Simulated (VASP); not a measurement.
Output of a VASP run:

File OUTCAR:
```
 ion  position               nearest neighbor table
   1  0.000  0.000  0.000-   2 2.77   3 2.77   4 2.77   3 2.77   4 2.77   2 2.77   3 2.77   3 2.77
                             2 2.77   4 2.77   4 2.77   2 2.77
   2  0.500  0.500  0.000-   1 2.77   3 2.77   4 2.77   3 2.77   4 2.77   1 2.77   4 2.77   4 2.77
                             1 2.77   3 2.77   3 2.77   1 2.77
   3  0.000  0.500  0.500-   1 2.77   2 2.77   4 2.77   1 2.77   2 2.77   1 2.77   4 2.77   1 2.77
                             2 2.77   4 2.77   2 2.77   4 2.77
   4  0.500  0.000  0.500-   1 2.77   2 2.77   3 2.77   1 2.77   2 2.77   2 2.77   3 2.77   2 2.77
                             1 2.77   3 2.77   1 2.77   3 2.77
  LATTYP: Found a simple cubic cell.
 ALAT       =     3.9189370666
 Subroutine PRICEL returns:
 Original cell was already a primitive cell.
 Subroutine GETGRP returns: Found 48 space group operations
The static configuration has the point symmetry O_h .
The dynamic configuration has the point symmetry O_h .
 Subroutine INISYM returns: Found 48 space group operations
 Subroutine IBZKPT returns following result:
 Found     20 irreducible k-points:

 Following reciprocal coordinates:
            Coordinates               Weight
  0.000000  0.000000  0.000000      1.000000
  0.142857  0.000000  0.000000      6.000000
  0.285714  0.000000  0.000000      6.000000
  0.428571  0.000000  0.000000      6.000000
  0.142857  0.142857  0.000000     12.000000
  0.285714  0.142857  0.000000     24.000000
  0.428571  0.142857  0.000000     24.000000
  0.285714  0.285714  0.000000     12.000000
  0.428571  0.285714  0.000000     24.000000
  0.428571  0.428571  0.000000     12.000000
  0.142857  0.142857  0.142857      8.000000
  0.285714  0.142857  0.142857     24.000000
  0.428571  0.142857  0.142857     24.000000
  0.285714  0.285714  0.142857     24.000000
  0.428571  0.285714  0.142857     48.000000
  0.428571  0.428571  0.142857     24.000000
  0.285714  0.285714  0.285714      8.000000
  0.428571  0.285714  0.285714     24.000000
  0.428571  0.428571  0.285714     24.000000
  0.428571  0.428571  0.428571      8.000000
   k-points           NKPTS =     20   k-points in BZ     NKDIM =     20   number of bands    NBANDS=     23
   number of dos      NEDOS =    301   number of ions     NIONS =      4
   total plane-waves  NPLWV =  21952
   dimension x,y,z NGX =    28 NGY =   28 NGZ =   28
   dimension x,y,z NGXF=    56 NGYF=   56 NGZF=   56
   ions per type =               1   3
   PREC   = accura    normal or accurate (medium, high low for compatibility)
   ISTART =      0    job   : 0-new  1-cont  2-samecut
   ICHARG =      2    charge: 1-file 2-atom 10-const
   ISPIN  =      1    spin polarized calculation?
   LNONCOLLINEAR =      F non collinear calculations
   LSORBIT =      F    spin-orbit coupling
   INIWAV =      1    electr: 0-lowe 1-rand  2-diag
   ENCUT  =  400.0 eV  29.40 Ry    5.42 a.u.   6.39  6.39  6.39*2*pi/ulx,y,z
   NELM   =    100;   NELMIN=  2; NELMDL= -5     # of ELM steps
   EDIFF  = 0.1E-05   stopping-criterion for ELM
   LREAL  =      F    real-space projection
   NLSPLINE    = F    spline interpolate recip. space projectors
   LMAXMIX     =    6 max onsite mixed and CHGCAR
   VOSKOWN=      0    Vosko Wilk Nusair interpolation
   EDIFFG = -.2E-01   stopping-criterion for IOM
   NSW    =     60    number of steps for IOM
   NBLOCK =      1;   KBLOCK =     60    inner block; outer block
   IBRION =      2    ionic relax: 0-MD 1-quasi-New 2-CG
   NFREE  =      1    steps in history (QN), initial steepest desc. (CG)
   ISIF   =      3    stress and relaxation
   ISYM   =      2    0-nonsym 1-usesym 2-fastsym
   TEIN   =    0.0    initial temperature
   TEBEG  =    0.0;   TEEND  =   0.0 temperature during run
   SMASS  =  -3.00    Nose mass-parameter (am)
   PSTRESS=    0.0 pullay stress
   NELECT =      39.0000    total number of electrons
   EFERMI =   0.00;   METHOD = LEGACY
   ISMEAR =     1;   SIGMA  =   0.10  broadening in eV -4-tet -1-fermi 0-gaus
   IALGO  =     38    algorithm
   LDIAG  =      T    sub-space diagonalisation (order eigenvalues)
   IMIX   =      4    mixing-type and parameters
     AMIX     =   0.40;   BMIX     =  1.00
...
```

### OSZICAR
```
       N       E                     dE             d eps       ncg     rms          rms(c)
DAV:   1     0.389040870441E+03    0.38904E+03   -0.16066E+04   920   0.141E+03
DAV:   2    -0.128270106804E+02   -0.40187E+03   -0.39372E+03   928   0.488E+02
DAV:   3    -0.442644595204E+02   -0.31437E+02   -0.30910E+02  1419   0.120E+02
DAV:   4    -0.456564467228E+02   -0.13920E+01   -0.13896E+01  1439   0.270E+01
DAV:   5    -0.456860197929E+02   -0.29573E-01   -0.29569E-01  1303   0.325E+00    0.304E+01
DAV:   6    -0.437667224084E+02    0.19193E+01   -0.67620E+00  1453   0.228E+01    0.117E+01
DAV:   7    -0.433887317974E+02    0.37799E+00   -0.15204E+00  1172   0.750E+00    0.371E+00
DAV:   8    -0.433232879678E+02    0.65444E-01   -0.28678E-01  1319   0.501E+00    0.101E+00
DAV:   9    -0.433164364687E+02    0.68515E-02   -0.15515E-02  1345   0.977E-01    0.155E-01
DAV:  10    -0.433163631900E+02    0.73279E-04   -0.12482E-03  1373   0.361E-01    0.470E-02
DAV:  11    -0.433163704745E+02   -0.72846E-05   -0.89949E-05  1423   0.757E-02    0.136E-02
DAV:  12    -0.433163679366E+02    0.25379E-05   -0.95204E-06  1277   0.249E-02    0.356E-03
DAV:  13    -0.433163679870E+02   -0.50427E-07   -0.70314E-07   705   0.737E-03
   1 F= -.43316368E+02 E0= -.43316125E+02  d E =-.433164E+02
       N       E                     dE             d eps       ncg     rms          rms(c)
DAV:   1    -0.433213662266E+02   -0.49983E-02   -0.20528E-01   920   0.524E+00    0.899E-01
DAV:   2    -0.433164375533E+02    0.49287E-02   -0.21030E-02  1110   0.146E+00    0.232E-01
DAV:   3    -0.433156229862E+02    0.81457E-03   -0.30401E-03  1321   0.378E-01    0.868E-02
DAV:   4    -0.433155967308E+02    0.26255E-04   -0.81710E-04  1533   0.220E-01    0.771E-02
DAV:   5    -0.433156358172E+02   -0.39086E-04   -0.44719E-05  1400   0.403E-02    0.378E-02
DAV:   6    -0.433156589203E+02   -0.23103E-04   -0.78025E-05  1416   0.368E-02    0.688E-03
DAV:   7    -0.433156587748E+02    0.14549E-06   -0.25535E-06   878   0.107E-02
   2 F= -.43315659E+02 E0= -.43315430E+02  d E =0.709212E-03
       N       E                     dE             d eps       ncg     rms          rms(c)
DAV:   1    -0.433198239844E+02   -0.41651E-02   -0.12136E-01   920   0.403E+00    0.681E-01
DAV:   2    -0.433169198182E+02    0.29042E-02   -0.12962E-02  1117   0.114E+00    0.184E-01
DAV:   3    -0.433164243409E+02    0.49548E-03   -0.19111E-03  1289   0.298E-01    0.705E-02
DAV:   4    -0.433163999426E+02    0.24398E-04   -0.55691E-04  1548   0.180E-01    0.605E-02
DAV:   5    -0.433164229374E+02   -0.22995E-04   -0.26978E-05  1381   0.325E-02    0.297E-02
DAV:   6    -0.433164372159E+02   -0.14279E-04   -0.48962E-05  1393   0.292E-02    0.549E-03
DAV:   7    -0.433164371488E+02    0.67162E-07   -0.19515E-06   757   0.966E-03
   3 F= -.43316437E+02 E0= -.43316197E+02  d E =-.691617E-04
```

File OUTCAR:
```
------------------------ aborting loop because EDIFF is reached ----------------------------------------
  FORCE on cell =-STRESS in cart. coord.  units (eV):
  Direction    XX          YY          ZZ          XY          YZ          ZX
  --------------------------------------------------------------------------------------
  Total       -0.0003166     -0.0003166     -0.0003166      0.0000000     -0.0000000      0.0000000
  in kB       -0.0084358     -0.0084358     -0.0084358      0.0000000     -0.0000000      0.0000000
  external PRESSURE =      -0.0084358 kB  Pullay stress =       0.0000000 kB
  volume of cell :       60.12
      direct lattice vectors                 reciprocal lattice vectors
     3.917516827 -0.000000000 -0.000000000     0.255263741  0.000000000  0.000000000
    -0.000000000  3.917516827 -0.000000000     0.000000000  0.255263741  0.000000000
    -0.000000000 -0.000000000  3.917516827     0.000000000  0.000000000  0.255263741
  FREE ENERGIE OF THE ION-ELECTRON SYSTEM (eV)
  ---------------------------------------------------
  free  energy   TOTEN  =       -43.3164371488 eV

  energy  without entropy=      -43.3157173651  energy(sigma->0) =      -43.31619722

 reached required accuracy - stopping structural energy minimisation
```
(Selected blocks of OUTCAR.)

### POSCAR
```
ZrIr3
1
    3.9189370666     0.0000000000    -0.0000000000
   -0.0000000000     3.9189370666     0.0000000000
   -0.0000000000    -0.0000000000     3.9189370666
Zr Ir
1 3
Direct
  0.0000000000   0.0000000000   0.0000000000
  0.5000000000   0.5000000000   0.0000000000
  0.0000000000   0.5000000000   0.5000000000
  0.5000000000   0.0000000000   0.5000000000
```

**Question.** Write an INCAR and KPOINTS that could have produced this output.

**Answer.** One answer among several that fit: the input of the run itself, LDA (Ceperley-Alder, Perdew-Zunger), plane waves, VASP's LDA PAW potentials (set 64).

**INCAR**
```
SYSTEM = ZrIr3
PREC = Accurate
ENCUT = 400
EDIFF = 1E-6
NELM = 100
ALGO = Normal
LREAL = .FALSE.
LASPH = .TRUE.
ISMEAR = 1
SIGMA = 0.1
LMAXMIX = 6
LWAVE = .FALSE.
LCHARG = .FALSE.
IBRION = 2
ISIF = 3
NSW = 60
EDIFFG = -0.02
```

### KPOINTS
```
Automatic mesh
0
gamma
7 7 7
0 0 0
```

POTCAR, in this order: Zr_sv Ir (LDA.64 set). Program: vasp_std.

The structure comes from a computed database's ZrIr3 entry (Pm-3m); how it stands against other phases isn't given here. This run relaxes it. Symmetry was kept, so distortions that lower it aren't found. The start is the result of an earlier pass. The electron count is odd and the run is not spin-polarised, which forces a metal.
